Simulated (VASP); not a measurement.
Given:

```
CELL_PARAMETERS angstrom
      2.95313     0.00000     0.00000
     -1.47656     2.55748     0.00000
      0.00000     0.00000     2.87591
ATOMIC_POSITIONS crystal
  Nb 0.66667 0.33333 0.50000
  N  0.33333 0.66667 0.00000
```

Method: r2SCAN meta-GGA, VASP's PBE PAW potentials (set 64) (plane waves; VASP). Run with 520 eV cut-off, 16×16×14 Γ-centred mesh, tetrahedra with Blöchl corrections, potentials Nb_sv N.

Problem. Estimate the energy per atom (σ→0), band gap (over mesh and band path) with the smallest direct gap where there is one.

Solution. 
```json
{
 "band gap (over mesh and band path)": "none (metal, semimetal or under 0.01 eV)",
 "energy per atom (σ→0)": "-18.355 eV/atom"
}
```

The absolute energy has meaning only against runs of the same code, potentials and settings.

The structure comes from a computed database's NbN entry (P-6m2); how it stands against other phases isn't given here. It was relaxed first.
